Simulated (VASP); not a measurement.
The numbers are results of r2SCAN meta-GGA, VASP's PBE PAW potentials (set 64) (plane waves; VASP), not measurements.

Gaps are without spin-orbit coupling.

Task: Order these relaxed crystals by band gap, smallest first: CsI, Pm-3m (221); SnO, Cmce (64); B2O3, P3_121 (152); ZrO2, Fm-3m (225).

Result: SnO, Cmce (64) (0.34 eV), ZrO2, Fm-3m (225) (3.87 eV), CsI, Pm-3m (221) (4.49 eV), B2O3, P3_121 (152) (7.38 eV)
